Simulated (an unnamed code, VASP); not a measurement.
## Ni12H (Ni(111)-(r3xr3)R30-H, hcp site): VASP beside the unnamed code

Wanted: the spread between two codes on one cell, functional and k mesh. The cell is taken from a series of runs on this material, whose earlier steps may have relaxed, scaled, displaced or heated it; both programs get it as it stands.

Calculated with the unnamed code; plane waves, with VASP 6.6.1 beside it; PBE with D3(BJ).

## 1. Set-up

The cell holds 13 atoms: 12 Ni and 1 H. Its edges and angles: a = 4.311 Å, b = 4.311 Å, c = 23.755 Å, α = 90.0°, β = 90.0°, γ = 60.0°. Vacuum lies along c.

## 2. The unnamed code: single point, PBE with D3(BJ)

The unnamed code runs on its default PAW (the set named soft_2) files.

A single point takes one fixed geometry, so differences don't come from the geometry; what else differs is listed under the comparison.

The input, input.yaml:

```yaml
crystal:
  lattice:
    - [4.3111019473, 0.0, 0.0]
    - [2.1555509736, 3.7335238047, 0.0]
    - [0.0, 0.0, 23.7552513246]
  atoms:
    - { symbol: Ni, position: [-1.7e-09, 0.0, 0.3578156208], spin: 0.7 }
    - { symbol: Ni, position: [0.333333335, 0.3333333317, 0.3578156208], spin: 0.7 }
    - { symbol: Ni, position: [0.6666666667, 0.6666666683, 0.3578156208], spin: 0.7 }
    - { symbol: Ni, position: [0.0, 0.6666666667, 0.4433660921], spin: 0.7 }
    - { symbol: Ni, position: [0.3333333333, 0.0, 0.4433660921], spin: 0.7 }
    - { symbol: Ni, position: [0.6666666667, 0.3333333333, 0.4433660921], spin: 0.7 }
    - { symbol: Ni, position: [0.0, 0.3333333333, 0.5274279493], spin: 0.7 }
    - { symbol: Ni, position: [0.3333333333, 0.6666666667, 0.5274279493], spin: 0.7 }
    - { symbol: Ni, position: [0.6666666667, 0.0, 0.5269459672], spin: 0.7 }
    - { symbol: Ni, position: [-0.0015480562, 0.0, 0.6118761632], spin: 0.7 }
    - { symbol: Ni, position: [0.3348813896, 0.3317852771, 0.6118761632], spin: 0.7 }
    - { symbol: Ni, position: [0.6666666667, 0.6682147229, 0.6118761632], spin: 0.7 }
    - { symbol: H, position: [0.6666666667, 1.0, 0.6506103313] }
magnetization:
  spin_polarized: true
kpoints:
  mp_grid: { grid: [18, 18, 1] }
hamiltonian:
  xc: pbe
  dispersion: d3bj
scf:
  occupations: { method: fermi_dirac, width: 0.05 }
  convergence: { dr2_threshold: 1.0e-09 }
  n_extra_bands: 26
efield:
  axis: 3
  dipole_correction: true
  ramp_position: 0.97
  ramp_width: 0.06
output:
  band_densities:
    - { e_range: [-0.2, 0] }
    - { e_range: [-0.7, 0] }
    - { e_range: [-1.5, 0] }
    - { e_range: [0, 0.2] }
    - { e_range: [0, 0.7] }
    - { e_range: [0, 1.5] }
    - { e_range: [-2.0, -1.8] }
    - { e_range: [-1.8, -1.6] }
    - { e_range: [-1.6, -1.4] }
    - { e_range: [-1.4, -1.2] }
    - { e_range: [-1.2, -1.0] }
    - { e_range: [-1.0, -0.8] }
    - { e_range: [-0.8, -0.6] }
    - { e_range: [-0.6, -0.4] }
    - { e_range: [-0.4, -0.2] }
    - { e_range: [0.2, 0.4] }
    - { e_range: [0.4, 0.6] }
    - { e_range: [0.6, 0.8] }
    - { e_range: [0.8, 1.0] }
    - { e_range: [1.0, 1.2] }
    - { e_range: [1.2, 1.4] }
    - { e_range: [1.4, 1.6] }
    - { e_range: [1.6, 1.8] }
    - { e_range: [1.8, 2.0] }
  band_residual_tolerance: 0.0001
  dos: { projected: true, e_range: [-5, 4] }
  write_potential: true
  write_density: true
  volumetric_format: npy
basis:
  ecutwfc: "600 eV"
```

Command:

```bash
dft run input.yaml --threads 4 --pin off --max-ram 12288MiB --backend cpu --events-out ev --progress --plain --runs-dir out
```

Numbers of over 12 decimals in the logs are rounded to 6 here.

The log of the run:

```text
Warning: the band count 135 (scf.n_extra_bands) hosts the net moment |M| = 8.4000 μB (N_el = 217) but caps the reachable moment at 2·n_bands − N_el = 53.0000 μB, below the 136 bands that the automatic rule leaves for it — a moment growing past the seed, or the majority channel's smearing tail, pins there with fewer empty majority states than that count leaves; raise or omit scf.n_extra_bands unless the cap is intended
scf.n_extra_bands = 26 over 109 filled bands (N_el = 217.0): the run solves 135 bands
Engine: dft, aarch64-unknown-linux-gnu
Pseudopotentials: kind: paw
Pseudopotential: Ni, paw, valence charge 18, recommended cutoff 420 eV (normal), Ni.paw
Pseudopotential: H, paw, valence charge 1, recommended cutoff 420 eV (normal), H.paw
Functional definition: PBE
  parameter kappa = 0.804
  parameter beta = 0.066725
  exchange = pbe_x(kappa = kappa, mu = beta*pi^2/3)
  correlation = pbe_c(beta = beta)
Crystal: 13 atoms, lattice volume = 382.355 Å³
Basis set: ecut = 600 eV, 12833 PW (Γ)
Bands: 135, of which v1, the nominal top of the filled ones, is band 109 counted from 1 (108 counted from 0)
Symmetry: 6 space group operations
k-points: 37 of 324 (time reversal used)
Non-local potential: Ni, projectors of the file, l = 0: 3, l = 1: 2, l = 2: 3, l = 3: 1
Non-local potential: H, projectors of the file, l = 0: 2, l = 1: 1
PAW form: soft (Blöchl's): semilocal exchange-correlation on the pseudo side does not see the compensation charge
PAW one-centre angular grid: Ni, 590 points (default); XC on 64 Gauss nodes
PAW one-centre angular grid: H, 110 points (default); XC on 64 Gauss nodes
Initial density: superposition of atomic densities (neutral atoms: chi_scale 0, normalization atom)
Starting moments: Σ|m| = 8.4 μB on 12 of 13 sites
Initial wavefunctions: pseudopotential atomic-orbital guess
Functional: x = pbe(κ = 0.804, μ = 0.219515), c = pbe(β = 0.066725)
SCF iter   1: F=—  HF=-70082.833765 eV  |F-HF|=—  |Δ(HF+E_count)|=         —  Δρ=4.05e-2 (↑1.57e-2 ↓4.05e-2)  dr2=8.06e0  dr2_m=2.04e0  M=9.975 μB ∫|m|=10.535 μB  β_m=1.00  ethr=3.10e-3  p=0.000 e·Å  D=9.10e-8 V/Å  ΔV_dip=-0.00 eV  dr2_dipole=6.03e-2  V_vac-E_F(+/−)=7.20/7.20 eV  ⟨swp⟩=8.5  Hψ=54109  notcnv=0  defer=536
Mixer restart at iter 1: flushing history
efield: sawtooth ramp at fractional position 0.9700 (set: `efield.ramp_position`, or a place that a band, a saddle search or an elastic batch's reference lends), width 0.0600; the density the first Hamiltonian is built on has a dipole p = 0.000 e·Å; the dipole correction subtracts the counter field D = 9.10e-8 V/Å, which shifts the + side's vacuum level by -0.00 eV against the − side's; the planar-averaged density in the ramp window peaks in size at 5.4e-7 e/Å³
preconditioner: auto → LDOS  [metal: Δε(μ)=0.003 eV  Ē_g=7.260 eV  σ=0.050 eV  W_gap=0.01  n_scr=96 (ndim 8)  ℏωp=20.9 eV  f_vac=0.597  D(μ)=22.46/eV (n_scr^D=216)]
spin=Collinear: LDOS preconditioning applied to the charge; magnetization (m = ρ↑ − ρ↓) channel mixes plain (no charge-response kernel on spin).
SCF iter   2: F=—  HF=-70083.642946 eV  |F-HF|=—  |Δ(HF+E_count)|=   8.09e-1  Δρ=1.26e-2 (↑1.04e-2 ↓1.26e-2)  dr2=1.47e0  dr2_m=3.54e-2  M=9.304 μB ∫|m|=10.323 μB  β_m=0.31  ethr=3.10e-3  p=-0.003 e·Å  D=-1.32e-3 V/Å  ΔV_dip=0.03 eV  dr2_dipole=6.91e-3  V_vac-E_F(+/−)=6.45/6.42 eV  ⟨swp⟩=2.7  Hψ=16392  notcnv=0  defer=990
density mixer auto → msr1: a metal under ldos (density of states about μ 3.45 of a free-electron gas's, 96 screened modes)
SCF iter   3: F=—  HF=-70087.818103 eV  |F-HF|=—  |Δ(HF+E_count)|=    4.18e0  Δρ=1.01e-2 (↑5.56e-3 ↓1.01e-2)  dr2=4.78e-1  dr2_m=9.36e-2  M=8.922 μB ∫|m|=9.979 μB  β_m=0.51  ethr=6.77e-4  p=0.000 e·Å  D=1.21e-4 V/Å  ΔV_dip=-0.00 eV  dr2_dipole=2.31e-3  V_vac-E_F(+/−)=6.01/6.01 eV  ⟨swp⟩=3.0  Hψ=16118  notcnv=0  defer=1015
SCF iter   4: F=—  HF=-70092.258264 eV  |F-HF|=—  |Δ(HF+E_count)|=    4.44e0  Δρ=1.34e-2 (↑3.96e-3 ↓1.34e-2)  dr2=5.64e-1  dr2_m=1.28e-1  M=8.094 μB ∫|m|=9.232 μB  β_m=0.76  ethr=2.20e-4  p=0.002 e·Å  D=1.12e-3 V/Å  ΔV_dip=-0.03 eV  dr2_dipole=2.30e-3  V_vac-E_F(+/−)=5.48/5.50 eV  ⟨swp⟩=3.1  Hψ=18590  notcnv=0  defer=1045
SCF iter   5: F=—  HF=-70093.457498 eV  |F-HF|=—  |Δ(HF+E_count)|=    1.20e0  Δρ=2.72e-3 (↑2.72e-3 ↓2.58e-3)  dr2=6.16e-2  dr2_m=3.35e-3  M=7.666 μB ∫|m|=8.782 μB  β_m=0.80  ethr=2.20e-4  p=-0.003 e·Å  D=-1.30e-3 V/Å  ΔV_dip=0.03 eV  dr2_dipole=7.79e-4  V_vac-E_F(+/−)=5.19/5.16 eV  ⟨swp⟩=3.9  Hψ=21643  notcnv=0  defer=1045
SCF iter   6: F=—  HF=-70093.485687 eV  |F-HF|=—  |Δ(HF+E_count)|=   2.82e-2  Δρ=4.33e-3 (↑1.86e-3 ↓4.33e-3)  dr2=9.27e-2  dr2_m=6.78e-3  M=7.581 μB ∫|m|=8.719 μB  β_m=0.69  ethr=2.84e-5  p=-0.004 e·Å  D=-2.13e-3 V/Å  ΔV_dip=0.05 eV  dr2_dipole=1.12e-5  V_vac-E_F(+/−)=5.24/5.19 eV  ⟨swp⟩=2.8  Hψ=20551  notcnv=0  defer=1053
[...]
Free energy (F): -70093.478779 eV
Harris-Foulkes:  -70093.478779 eV  (|F-HF|=5.09e-10)
Internal energy: -70093.302774 eV  (E = F + TS)
E sigma→0 (E₀):  -70093.390777 eV
Entropy (-TS):   -0.176005 eV (-13.539 meV/atom)
Fermi energy:    2.947623 eV
Dipole field:    D = -0.003868 V/Å  (p = -0.008173 e·Å, saw-weighted, corrected)
Work function:   Φ+ = 5.1442 eV   Φ− = 5.0523 eV
Levels:          The Fermi level and band energies are counted from a zero that moves with the ramp; work functions are not
--- Per-component energies (eV) ---
  E_band       = -6678.662613
  E_kinetic    = 3394.074216
  E_local      = -509027.984155  (includes V_loc(G=0)·N_el)
  E_nonlocal   = 7647.507263
  E_hartree    = 249477.174242
  E_xc         = -1019.771345
  E_vxc        = -1314.377059  (∫ρ·V_xc dr)
  E_paw        = -19572.234270  (= ΣΔE_a)
  E_vpaw       = -6331.951495  (= ΣTr[D̂ρ^β])
  E_aug_tail   = 0.001234  (compensation charges beyond the density's cutoff)
  E_efield     = 0.000016  (sawtooth field / dipole correction)
  E_vefield    = -0.282203  (∫n·V_field dr)
  E_ewald      = 199012.140352
  E_disp       = -4.210328  (pairwise vdW)
  E_smearing   = -0.176005  (= −TS)
  E_closure    = 0.000000  (closes the sum)
  Σ components = -70093.478779   (vs F -70093.478779, Δ=0.00e0)
--- Band table (eV; the first three rows and the last of 74) ---
  k-point 0 ↑: bands = [... 105 lower, 2.1752, 2.1752, 2.1771, 2.2259, 2.2259, 2.3365, 2.3365, 2.9104, ... 22 higher]
  k-point 1 ↑: bands = [... 105 lower, 2.1726, 2.1826, 2.1971, 2.2350, 2.2418, 2.3278, 2.3541, 3.0890, ... 22 higher]
  k-point 2 ↑: bands = [... 105 lower, 2.1801, 2.2061, 2.2328, 2.2638, 2.2928, 2.3279, 2.5565, 3.4408, ... 22 higher]
  k-point 36 ↓: bands = [... 105 lower, 2.8260, 2.8260, 2.8445, 2.9165, 2.9165, 2.9220, 3.1650, 3.1650, ... 22 higher]
--- Band densities, each state counted as filled ---
  window                                       electrons  max residual (eV)  cut levels
  e_range: [-0.2, 0]                 0.530864 + 3.561728             2.1e-6           0
  e_range: [-0.7, 0]                6.296296 + 11.922840             2.1e-6           0
  e_range: [-1.5, 0]               21.632716 + 23.935185             2.1e-6           0
  e_range: [0, 0.2]                  0.487654 + 4.598765             9.4e-6           0
  e_range: [0, 0.7]                  1.500000 + 8.030864             4.1e-5           0
  e_range: [0, 1.5]                  3.157407 + 9.987654             4.8e-5           0
  e_range: [-2, -1.8]                2.592593 + 2.913580             2.2e-6           0
  e_range: [-1.8, -1.6]              3.138889 + 3.759259             2.5e-6           0
  e_range: [-1.6, -1.4]              3.101852 + 4.487654             2.2e-6           0
  e_range: [-1.4, -1.2]              3.037037 + 3.009259             1.6e-6           0
  e_range: [-1.2, -1]                4.567901 + 2.185185             1.4e-6           0
  e_range: [-1, -0.8]                3.391975 + 3.342593             1.5e-6           0
  e_range: [-0.8, -0.6]              6.040123 + 3.037037             1.7e-6           0
  e_range: [-0.6, -0.4]              2.259259 + 3.737654             1.4e-6           0
  e_range: [-0.4, -0.2]              0.453704 + 2.805556             1.4e-6           0
  e_range: [0.2, 0.4]                0.490741 + 2.537037             7.9e-6           0
  e_range: [0.4, 0.6]                0.447531 + 0.703704             4.1e-5           0
  e_range: [0.6, 0.8]                0.296296 + 0.543210             3.7e-5           0
  e_range: [0.8, 1]                  0.425926 + 0.567901             4.8e-5           0
  e_range: [1, 1.2]                  0.370370 + 0.370370             4.1e-5           0
  e_range: [1.2, 1.4]                0.296296 + 0.500000             3.7e-5           0
  e_range: [1.4, 1.6]                0.398148 + 0.407407             3.3e-5           0
  e_range: [1.6, 1.8]                0.370370 + 0.453704             1.8e-5           0
  e_range: [1.8, 2]                  0.407407 + 0.296296             3.1e-5           0
```

Elapsed: 8.5 min, on 4 threads of Arm Neoverse V1, shared host; peak memory 6.7 GiB.

In the SCF lines HF is the Harris–Foulkes energy and dr2 the Hartree energy of the density residual, in eV; the loop may stop once dr2 is under the threshold and the program's other checks hold. Hψ counts applications of the Hamiltonian.

(Part 1 of 2 ends here.)

[Lines on the potential files, build, host, timing and source positions are cut from VASP's logs without a mark.]

[Logs are printed without paths, hosts, clocks, repeated set-up lines and the standing remarks that a program may print on its own settings, such as how far it seeks lower states.]

[Hosts, paths, dates, database ids (printed as entryN), source tags and the programs' standing remarks are cut or masked in the printed files.]

[VASP runs that did not converge can be left out without a line of their own.]
